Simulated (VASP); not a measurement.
## Gd (Gadolinium) with LDA + U: from relaxation to properties

Wanted: the relaxed cell of Gd (Gadolinium) and its properties. The steps: magnetic order: ferromagnetic, magnetic order: antiferromagnetic within the cell, magnetic order: antiferromagnetic, q = (0, 0, 1/2), magnetic order: antiferromagnetic, q = (1/2, 1/2, 1/2), magnetic order: antiferromagnetic, q = (1/2, 1/2, 0), the orders side by side, full relaxation (LDA + U), second relaxation, single point with fields (LDA + U), bands along the symmetry lines (LDA + U), density of states (LDA + U), field gradients at the nuclei (LDA + U) and optical spectrum (LDA + U). The start is a cell from a database of measured crystal structures.

Method: LDA, DFT+U (Gd f 5 eV), spin-polarised from a ferromagnetic start; plane waves and PAW (Gd), in the first sound run; inputs show where later runs differ, in VASP 6.6.1.

This is a report of a sequence of runs, with most program output left out.

## (1) Set-up

It takes space group P6_3/mmc (No. 194, hexagonal). Conventional cell: a = 3.636 Å, b = 3.636 Å, c = 5.783 Å, α = 90.00°, β = 90.00°, γ = 120.00°. Nearest to Gd lie 12 Gd at 3.57 to 3.64 Å.

Coordinates:

```xyz
2
Lattice="3.6360 0.0000 0.0000 -1.8180 3.1489 0.0000 0.0000 0.0000 5.7826" Properties=species:S:1:pos:R:3 pbc="T T T"
Gd    0.0000    2.0992    1.4457
Gd    1.8180    1.0496    4.3369
```

## (2) Magnetic order: ferromagnetic

The properties of a magnet depend on its order, so a few collinear patterns are compared first on the cell as listed, beginning with all moments parallel. LDA, the lowest rung, knows the local density alone. A Hubbard U penalises fractional filling of the localised shell, which semilocal functionals favour.

File INCAR:

```
SYSTEM = Gd
PREC = Accurate
ENCUT = 450
EDIFF = 1E-06
NELM = 150
ISMEAR = 1
SIGMA = 0.2
LREAL = .FALSE.
ALGO = Normal
GGA = CA
NBANDS = 34
ISPIN = 2
MAGMOM = 7 7
LDAU = .TRUE.
LDAUTYPE = 2
LDAUL = 3
LDAUU = 5
LDAUJ = 0
LDAUPRINT = 1
LASPH = .TRUE.
LMAXMIX = 6
AMIX = 0.2
BMIX = 1E-04
AMIX_MAG = 0.8
BMIX_MAG = 1E-04
LORBIT = 11
LWAVE = .FALSE.
LCHARG = .FALSE.
KPAR = 4
ISIF = 2
```

File POSCAR:

```
Gd
1.0
    3.6360000000      0.0000000000      0.0000000000
   -1.8180000000      3.1488683682      0.0000000000
    0.0000000000      0.0000000000      5.7826000000
Gd
2
Direct
    0.3333333333      0.6666666667      0.2500000000
    0.6666666667      0.3333333333      0.7500000000
```

File KPOINTS:

```
Automatic mesh
0
Gamma
7 7 4
0 0 0
```

PAW data sets: Gd (PBE family, release 64).

The run is started by

```
$ mpirun -np 4 vasp_std
```

Wall time 25 s (4 MPI ranks of Intel Xeon 6975P-C (Granite Rapids), shared host); peak memory 0.81 GiB.

The k-mesh is coarse for a metal. The PAW data sets were made with PBE, a small mismatch for LDA. At this level the cell is under a tension of 3.8 GPa, so at these settings it is away from equilibrium.

This step gave:

* SCF cycles: 17
* electrons: 36
* bands: 34
* irreducible k-points: 24
* symmetry operations: 24
* free energy (TOTEN): -22.64 eV
* energy at zero smearing: -22.64 eV
* Fermi energy: 2.737 eV
* pressure: -3.834 GPa
* moment of the cell, from the last line of the log: 15.49 μB
* metallic: yes

Spin moment in the PAW sphere by atom:

```tsv
atom	spin moment in the PAW sphere (μB)
Gd1	7.12
Gd2	7.12
```

The run ends ferromagnetic with a largest moment of 7.12 μB, and the mesh shows no gap.

## (3) Magnetic order: antiferromagnetic within the cell

This step: LDA, DFT+U (Gd f 5 eV), spin-polarised from an antiferromagnetic start; plane waves and PAW (Gd) (VASP 6.6.1).

Next, a pattern with opposite moments.

INCAR, as its differences from that of step 2:

```diff
@@ -10,5 +10,5 @@
 GGA = CA
-NBANDS = 34
+NBANDS = 25
 ISPIN = 2
-MAGMOM = 7 7
+MAGMOM = 7 -7
 LDAU = .TRUE.
```

POSCAR is that of step 2.

KPOINTS is that of step 2.

The run is started by

```
$ mpirun -np 4 vasp_std
```

Run time: 22 s. Hardware: 4 MPI ranks; peak memory 0.75 GiB; 83 s of CPU time.

At this level the cell is under a tension of 4.2 GPa, so at these settings it is away from equilibrium.

Numbers from this step:

```
SCF cycles              : 19
bands                   : 25
free energy (TOTEN)     : -22.58 eV
energy at zero smearing : -22.59 eV
Fermi energy            : 2.717 eV
pressure                : -4.189 GPa
```

Spin moment in the PAW sphere by atom:

```tsv
atom	spin moment in the PAW sphere (μB)
Gd1	7.05
Gd2	-7.05
```

The energy lies +27.6 meV an atom from the first pattern. The run ends antiferromagnetic with a largest moment of 7.05 μB, and the mesh shows no gap.

## (4) Magnetic order: antiferromagnetic, q = (0, 0, 1/2)

System of this step: Gd (Gadolinium). The structure is hexagonal, space group P6_3/mmc (No. 194). The conventional cell has a = 3.636 Å, b = 3.636 Å, c = 5.783 Å, α = 90.00°, β = 90.00°, γ = 120.00°. Gd has 12 Gd at 3.57 to 3.64 Å nearest.

Next, a pattern with opposite moments, which needs a doubled cell; q is given in the reciprocal vectors of the primitive cell.

INCAR, as its differences from that of step 3:

```diff
@@ -10,5 +10,5 @@
 GGA = CA
-NBANDS = 25
+NBANDS = 46
 ISPIN = 2
-MAGMOM = 7 -7
+MAGMOM = 7 -7 7 -7
 LDAU = .TRUE.
```

File POSCAR:

```
Gd
1.0
    3.6360000000      0.0000000000      0.0000000000
   -1.8180000000      3.1488683682      0.0000000000
    0.0000000000      0.0000000000     11.5652000000
Gd
4
Direct
    0.3333333333      0.6666666667      0.1250000000
    0.3333333333      0.6666666667      0.6250000000
    0.6666666667      0.3333333333      0.3750000000
    0.6666666667      0.3333333333      0.8750000000
```

File KPOINTS:

```
Automatic mesh
0
Gamma
7 7 2
0 0 0
```

The run is started by

```
$ mpirun -np 4 vasp_std
```

Elapsed: 71 s, on 4 MPI ranks; peak memory 1.2 GiB; 4.7 min of CPU time.

At this level the cell is under a tension of 3.7 GPa, so at these settings it is away from equilibrium.

This step gave:

```yaml
scf_cycles: 29
electrons: 72
bands: 46
irreducible_k_points: 16
symmetry_operations: 12
free_energy_toten: -45.17 eV
energy_at_zero_smearing: -45.17 eV
fermi_energy: 2.763 eV
pressure: -3.719 GPa
```

Spin moment in the PAW sphere by atom:

```tsv
atom	spin moment in the PAW sphere (μB)
Gd1	7.08
Gd2	-7.08
Gd3	7.08
Gd4	-7.08
```

The energy lies +28.9 meV an atom from the first pattern. The run ends antiferromagnetic with a largest moment of 7.08 μB, and the mesh shows no gap.

## (5) Magnetic order: antiferromagnetic, q = (1/2, 1/2, 1/2)

INCAR is that of step 4.

File POSCAR:

```
Gd
1.0
    7.2720000000      0.0000000000      0.0000000000
    1.8180000000      3.1488683682      0.0000000000
    3.6360000000      0.0000000000      5.7826000000
Gd
4
Direct
    0.7083333333      0.6666666667      0.2500000000
    0.2083333333      0.6666666667      0.2500000000
    0.7916666667      0.3333333333      0.7500000000
    0.2916666667      0.3333333333      0.7500000000
```

File KPOINTS:

```
Automatic mesh
0
Gamma
7 7 7
0 0 0
```

The run is started by

```
$ mpirun -np 4 vasp_std
```

Run time: 5.6 min. Hardware: 4 MPI ranks; peak memory 2.9 GiB.

At this level the cell is under a tension of 4.1 GPa, so at these settings it is away from equilibrium.

This step gave:

* SCF cycles: 30
* irreducible k-points: 100
* symmetry operations: 4
* free energy (TOTEN): -45.14 eV
* energy at zero smearing: -45.14 eV
* Fermi energy: 2.729 eV
* pressure: -4.080 GPa

Spin moment in the PAW sphere by atom:

```tsv
atom	spin moment in the PAW sphere (μB)
Gd1	7.04
Gd2	-7.04
Gd3	7.04
Gd4	-7.04
```

The energy lies +36.8 meV an atom from the first pattern. The run ends antiferromagnetic with a largest moment of 7.04 μB, and the mesh shows no gap.

## (6) Magnetic order: antiferromagnetic, q = (1/2, 1/2, 0)

INCAR is that of step 5.

File POSCAR:

```
Gd
1.0
    7.2720000000      0.0000000000      0.0000000000
    1.8180000000      3.1488683682      0.0000000000
    0.0000000000      0.0000000000      5.7826000000
Gd
4
Direct
    0.8333333333      0.6666666667      0.2500000000
    0.3333333333      0.6666666667      0.2500000000
    0.1666666667      0.3333333333      0.7500000000
    0.6666666667      0.3333333333      0.7500000000
```

File KPOINTS:

```
Automatic mesh
0
Gamma
7 7 4
0 0 0
```

The run is started by

```
$ mpirun -np 4 vasp_std
```

Run time: 2.4 min. Hardware: 4 MPI ranks; peak memory 1.8 GiB.

Numbers from this step:

* irreducible k-points: 48
* symmetry operations: 8
* free energy (TOTEN): -45.10 eV
* energy at zero smearing: -45.09 eV
* Fermi energy: 2.720 eV
* pressure: -4.119 GPa

The energy lies +47.4 meV an atom from the first pattern. The run ends antiferromagnetic with a largest moment of 7.02 μB, and the mesh shows no gap.

## (7) The orders side by side

This step: collinear orders at LDA, DFT+U (Gd f 5 eV); plane waves and PAW (VASP 6.6.1).

No new run; the numbers come from the runs before.

Patterns, by row:

```tsv
start	atoms	energy less that of the first (meV/atom)	largest site moment (μB)	end state
ferromagnetic	2	0	7.12	ferromagnetic
antiferromagnetic within the cell	2	27.6	7.05	antiferromagnetic
antiferromagnetic, q = (0, 0, 1/2)	4	28.9	7.08	antiferromagnetic
antiferromagnetic, q = (1/2, 1/2, 1/2)	4	36.8	7.04	antiferromagnetic
antiferromagnetic, q = (1/2, 1/2, 0)	4	47.4	7.02	antiferromagnetic
```

The session goes on in the lowest magnetic state found: ferromagnetic. The next one lies 27.6 meV an atom higher.

## (8) Full relaxation (LDA + U)

This step: LDA, DFT+U (Gd f 5 eV), spin-polarised from a ferromagnetic start; plane waves and PAW (Gd) (VASP 6.6.1).

System of this step: Gd (Gadolinium). The structure is hexagonal, space group P6_3/mmc (No. 194). The conventional cell has a = 3.636 Å, b = 3.636 Å, c = 5.783 Å, α = 90.00°, β = 90.00°, γ = 120.00°. Gd has 12 Gd at 3.57 to 3.64 Å nearest.

Properties are meant for the cell that this level of theory prefers, so cell and atoms are relaxed first (ISIF = 3) until forces and stress are small; EDIFFG sets the threshold.

INCAR, as its differences from that of step 6:

```diff
@@ -10,5 +10,5 @@
 GGA = CA
-NBANDS = 46
+NBANDS = 34
 ISPIN = 2
-MAGMOM = 7 -7 7 -7
+MAGMOM = 7.12 7.12
 LDAU = .TRUE.
@@ -29,2 +29,5 @@
 KPAR = 4
-ISIF = 2
+IBRION = 2
+NSW = 60
+ISIF = 3
+EDIFFG = -0.01
```

File POSCAR:

```
Gd
1.0
    3.6360000000      0.0000000000      0.0000000000
   -1.8180000000      3.1488683682      0.0000000000
    0.0000000000      0.0000000000      5.7826000000
Gd
2
Direct
    0.3333333333      0.6666666667      0.2500000000
    0.6666666667      0.3333333333      0.7500000000
```

KPOINTS is that of step 6.

The run is started by

```
$ mpirun -np 4 vasp_std
```

Run time: 67 s. Hardware: 4 MPI ranks; peak memory 0.86 GiB; 4.4 min of CPU time.

The magnetic order is the lowest of the few collinear ones that converged above; longer or canted patterns were not tried. After so large a change of volume the plane waves of the start cell no longer fit, so the final stress carries a basis-set error. The run keeps the 24 symmetry operations of its start, so it cannot find a distortion of lower symmetry.

Relaxation path:

```tsv
step	energy less that of the first step (eV)	largest force (eV/Å)	pressure (GPa)	volume (Å³)
1	0.0000	0.0000	-3.84	66.21
2	-0.0783	0.0000	0.99	58.88
3	-0.0803	0.0000	-0.15	60.01
4	-0.0803	0.0000	0.04	59.85
5	-0.0804	0.0000	-0.02	59.85
6	-0.0804	0.0000	-0.03	59.84
```

```tsv
conventional cell, symmetrised	before	after	change
a (Å)	3.636	3.509	-3.5 %
b (Å)	3.636	3.509	-3.5 %
c (Å)	5.783	5.611	-3.0 %
volume (Å³/atom)	33.10	29.92	-9.6 %
```

The relaxed structure:

```
Gd
1.0
     3.50915    0.00000    0.00000
    -1.75457    3.03901    0.00000
     0.00000    0.00000    5.61112
Gd
2
Direct
  0.33333 0.66667 0.25000
  0.66667 0.33333 0.75000
```

Numbers from this step:

```
electrons                                         : 36
bands                                             : 34
irreducible k-points                              : 24
symmetry operations                               : 24
free energy (TOTEN)                               : -22.72 eV
energy at zero smearing                           : -22.72 eV
Fermi energy                                      : 3.231 eV
pressure                                          : -0.02612 GPa
moment of the cell, from the last line of the log : 15.36 μB
SCF cycles over all ionic steps                   : 73
```

Spin moment in the PAW sphere by atom:

```tsv
atom	spin moment in the PAW sphere (μB)
Gd1	7.12
Gd2	7.12
```

It ends with forces that vanish by symmetry and a pressure of -0.03 GPa.

## (9) Second relaxation

A relaxation keeps the plane waves of the cell it began with, so it is repeated from the new cell, on a basis made for it.

INCAR is that of step 8.

File POSCAR:

```
Gd
1.0
    3.5091464790      0.0000000000      0.0000000000
   -1.7545732395      3.0390099964      0.0000000000
    0.0000000000      0.0000000000      5.6111216508
Gd
2
Direct
    0.3333333333      0.6666666667      0.2500000000
    0.6666666667      0.3333333333      0.7500000000
```

KPOINTS is that of step 8.

The run is started by

```
$ mpirun -np 4 vasp_std
```

Elapsed: 34 s, on 4 MPI ranks; peak memory 0.81 GiB.

The steps of the relaxation:

```tsv
step	energy less that of the first step (eV)	largest force (eV/Å)	pressure (GPa)	volume (Å³)
1	0.0000	0.0000	-0.24	59.84
2	-0.0002	0.0000	0.19	59.45
3	-0.0002	0.0000	-0.04	59.57
4	-0.0002	0.0000	-0.27	59.54
5	-0.0002	0.0000	0.00	59.49
```

```tsv
conventional cell, symmetrised	before	after	change
a (Å)	3.509	3.503	-0.2 %
b (Å)	3.509	3.503	-0.2 %
c (Å)	5.611	5.598	-0.2 %
volume (Å³/atom)	29.92	29.74	-0.6 %
```

Final coordinates:

```xyz
2
Lattice="3.5031 0.0000 0.0000 -1.7515 3.0337 0.0000 0.0000 0.0000 5.5976" Properties=species:S:1:pos:R:3 pbc="T T T"
Gd    0.0000    2.0225    1.3994
Gd    1.7515    1.0112    4.1982
```

This step gave:

```yaml
free_energy_toten: -22.71 eV
energy_at_zero_smearing: -22.71 eV
fermi_energy: 3.261 eV
pressure: -2.58e-4 GPa
moment_of_the_cell_from_the_last_line_of_the_log: 15.35 μB
scf_cycles_over_all_ionic_steps: 51
```

It ends with forces that vanish by symmetry and a pressure of 0.00 GPa.

## (10) Single point with fields (LDA + U)

The relaxed cell gets a fresh self-consistent run, on a basis set for its own volume, to fix the density and to check the remaining stress.

INCAR, as its differences from that of step 9:

```diff
@@ -27,7 +27,5 @@
 LWAVE = .FALSE.
-LCHARG = .FALSE.
-KPAR = 4
-IBRION = 2
-NSW = 60
-ISIF = 3
-EDIFFG = -0.01
+LCHARG = .TRUE.
+ISIF = 2
+LELF = .TRUE.
+LVHAR = .TRUE.
```

File POSCAR:

```
Gd
1.0
    3.5030593686      0.0000000000      0.0000000000
   -1.7515296843      3.0337384041      0.0000000000
    0.0000000000      0.0000000000      5.5976249190
Gd
2
Direct
    0.3333333333      0.6666666667      0.2500000000
    0.6666666667      0.3333333333      0.7500000000
```

KPOINTS is that of step 9.

The run is started by

```
$ mpirun -np 4 vasp_std
```

It took 13 s on 4 MPI ranks; peak memory 0.52 GiB.

With spin, VASP writes an ELF for each channel.

This step gave:

```
SCF cycles : 17
bands      : 36
pressure   : 0.01848 GPa
```

Valence electrons inside each PAW sphere by angular momentum. Sphere charges, by row:

```tsv
atom	s (e)	p (e)	d (e)	f (e)	tot (e)
Gd1	2.08	5.525	0.677	6.928	15.21
Gd2	2.08	5.525	0.677	6.928	15.21
```

Spin density in the ac plane at fractional y = 0.333, with atoms of Gd within 0.2 Å of it.

Ten even steps from '_' (0 e/Å³) to '@' (12 e/Å³), each cell a mean:
```
____________________________
____________________________
__________________....______
______________..--++==..____
______________::**@@%%--..__
______________::**@@%%==..__
______________..==**++::____
________________......______
____________________________
____________________________
____________________________
____________________________
____________________________
____________________________
____________________________
____________________________
____________________________
____________________________
____________________________
____________________________
____________________________
____________________________
```
Columns run along a (3.5 Å), rows up along c (5.6 Å). Atoms in or near the plane, at fractional coordinates: Gd at (0.67, 0.75).

ELF of up spins in the ac plane at fractional y = 0.333, with atoms of Gd within 0.2 Å of it. It is the smooth field of the valence electrons, not physical close to the nuclei.

Ten even steps from '0' (0.14) to '9' (0.80), each cell a mean:
```
12331000122100
02320003565410
01210036899751
00100259999974
10000379867985
10000379867995
00100269999984
00210137999852
01320014666420
12331001222100
12221100000000
00000112333221
00000014566421
00000013677520
02221003677410
13432002577410
13442002577410
12321003677410
00110003677420
00000014566420
00000113343321
11111111111111
```
Columns run along a (3.5 Å), rows up along c (5.6 Å). Atoms in or near the plane, at fractional coordinates: Gd at (0.67, 0.75).

Electrostatic potential energy in the ac plane at fractional y = 0.333, with atoms of Gd within 0.2 Å of it. With pseudopotentials it is smooth inside the atoms' cores, unlike the true potential.

Ten even steps from '0' (-15 eV) to '9' (2 eV), each cell a mean:
```
99999876444568
89998753111246
78998530000014
68987410000002
57886300000001
57886300000001
58886310000002
78997520000013
89998742111235
99999875434467
99999987777788
98888999999999
87777899999998
65556789999988
54334679999987
43223578999986
43223578999986
43334679999987
65456789999987
77777889999998
88888999999999
99999988877889
```
Columns run along a (3.5 Å; values clipped at the 3rd and 97th percentile), rows up along c (5.6 Å). Atoms in or near the plane, at fractional coordinates: Gd at (0.67, 0.75).

In this run the pressure is 0.02 GPa, small enough to go on.

## (11) Bands along the symmetry lines (LDA + U)

The mesh alone shows little of the dispersion and can miss band extrema, so KPOINTS_OPT adds a path through the symmetry points after the self-consistent cycle.

INCAR, as its differences from that of step 10:

```diff
@@ -10,5 +10,5 @@
 GGA = CA
-NBANDS = 34
+NBANDS = 40
 ISPIN = 2
-MAGMOM = 7.12 7.12
+MAGMOM = 7.115 7.115
 LDAU = .TRUE.
@@ -27,5 +27,3 @@
 LWAVE = .FALSE.
-LCHARG = .TRUE.
-ISIF = 2
-LELF = .TRUE.
-LVHAR = .TRUE.
+LCHARG = .FALSE.
+KPAR = 4
```

POSCAR is that of step 10.

KPOINTS is that of step 10.

File KPOINTS_OPT:

```
Line mode
16
Line-mode
Reciprocal
  0.00000000   0.00000000   0.00000000 GAMMA
  0.50000000   0.00000000   0.00000000 M

  0.50000000   0.00000000   0.00000000 M
  0.33333333   0.33333333   0.00000000 K

  0.33333333   0.33333333   0.00000000 K
  0.00000000   0.00000000   0.00000000 GAMMA

  0.00000000   0.00000000   0.00000000 GAMMA
  0.00000000   0.00000000   0.50000000 A

  0.00000000   0.00000000   0.50000000 A
  0.50000000   0.00000000   0.50000000 L

  0.50000000   0.00000000   0.50000000 L
  0.33333333   0.33333333   0.50000000 H

  0.33333333   0.33333333   0.50000000 H
  0.00000000   0.00000000   0.50000000 A

  0.50000000   0.00000000   0.50000000 L
  0.50000000   0.00000000   0.00000000 M

  0.33333333   0.33333333   0.00000000 K
  0.33333333   0.33333333   0.50000000 H
```

The run is started by

```
$ mpirun -np 4 vasp_std
```

Wall time 48 s (4 MPI ranks); peak memory 0.99 GiB.

Spin-orbit coupling is off here; with elements this heavy it splits and shifts levels by tenths of an eV or more.

Numbers from this step:

```yaml
scf_cycles: 16
bands: 40
pressure: -0.1321 GPa
```

Spin up. The electronic bands at the labelled points (eV, zero at the Fermi level; # counts the bands kept):

```tsv
point	#15	#16	#17	#18	#19	#20	#21	#22
Γ	-5.18	-2.67	1.29	1.29	1.45	1.53	2.00	2.00
0.47 of the way	-3.88	-1.65	-0.21	-0.01	1.09	1.74	1.79	2.67
M	-2.18	-2.06	-1.58	0.25	1.00	1.21	1.88	5.60
0.47 of the way	-1.73	-1.55	-1.55	-0.07	0.77	1.09	1.99	4.93
K	-1.55	-0.91	-0.91	-0.54	0.73	0.73	2.23	4.86
0.47 of the way	-3.06	-1.05	-0.75	-0.59	0.93	1.03	1.88	2.97
Γ	-5.18	-2.67	1.29	1.29	1.45	1.53	2.00	2.00
0.47 of the way	-4.75	-2.75	0.89	1.11	1.13	1.13	1.69	1.69
A	-3.56	-3.56	0.48	0.48	1.20	1.20	1.20	1.20
0.53 of the way	-2.45	-2.45	-0.33	-0.33	0.88	0.88	2.32	2.32
L	-2.41	-2.41	-0.60	-0.60	1.93	1.93	2.69	2.69
0.47 of the way	-1.97	-1.97	-0.34	-0.34	0.83	0.83	2.78	2.78
H	-1.06	-1.06	-0.70	-0.70	0.41	0.41	2.50	2.50
0.47 of the way	-2.12	-2.12	-0.29	-0.29	0.54	0.54	2.31	2.31
A	-3.56	-3.56	0.48	0.48	1.20	1.20	1.20	1.20
jump to L	-2.41	-2.41	-0.60	-0.60	1.93	1.93	2.69	2.69
0.47 of the way	-2.60	-1.99	-0.71	-0.65	1.50	1.53	2.11	4.40
M	-2.18	-2.06	-1.58	0.25	1.00	1.21	1.88	5.60
jump to K	-1.55	-0.91	-0.91	-0.54	0.73	0.73	2.23	4.86
0.47 of the way	-1.28	-0.97	-0.97	-0.52	0.55	0.55	2.18	4.00
H	-1.06	-1.06	-0.70	-0.70	0.41	0.41	2.50	2.50
```

Spin down. Electronic bands along the path, in eV, zero at the Fermi level; # counts the bands kept:

```tsv
point	#1	#2	#3	#4	#5	#6
Γ	-4.38	-1.80	1.98	2.05	2.12	2.12
0.47 of the way	-3.02	-0.76	0.56	0.73	1.65	1.99
M	-1.28	-1.24	-0.80	1.15	1.90	1.96
0.47 of the way	-0.80	-0.79	-0.70	0.87	1.55	1.79
K	-0.85	0.12	0.12	0.30	1.48	1.48
0.47 of the way	-2.16	-0.11	0.03	0.17	1.51	1.57
Γ	-4.38	-1.80	1.98	2.05	2.12	2.12
0.47 of the way	-3.93	-1.88	1.54	1.79	2.10	2.10
A	-2.69	-2.69	1.20	1.20	2.18	2.18
0.53 of the way	-1.60	-1.60	0.48	0.48	1.55	1.55
L	-1.62	-1.62	0.28	0.28	2.08	2.08
0.47 of the way	-1.18	-1.18	0.50	0.50	1.47	1.47
H	-0.28	-0.28	0.02	0.02	1.34	1.34
0.47 of the way	-1.28	-1.28	0.52	0.52	1.26	1.26
A	-2.69	-2.69	1.20	1.20	2.18	2.18
jump to L	-1.62	-1.62	0.28	0.28	2.08	2.08
0.47 of the way	-1.78	-1.20	0.19	0.25	1.85	2.22
M	-1.28	-1.24	-0.80	1.15	1.90	1.96
jump to K	-0.85	0.12	0.12	0.30	1.48	1.48
0.47 of the way	-0.59	-0.06	-0.06	0.29	1.39	1.39
H	-0.28	-0.28	0.02	0.02	1.34	1.34
```

There is no gap at this level.

[end of part 1 of 2]

[Lines on the potential files, build, host, timing and source positions are cut from VASP's logs without a mark.]

[Logs are printed without paths, hosts, clocks, repeated set-up lines and the standing remarks that a program may print on its own settings, such as how far it seeks lower states.]

[Hosts, paths, dates, database ids (printed as entryN), source tags and the programs' standing remarks are cut or masked in the printed files.]

[A measured line is paired with the nearest computed mode of its activity, which favours agreement.]

[In band tables of VASP the shares of atoms and orbitals are scaled to a sum of 1 inside the atoms' spheres.]
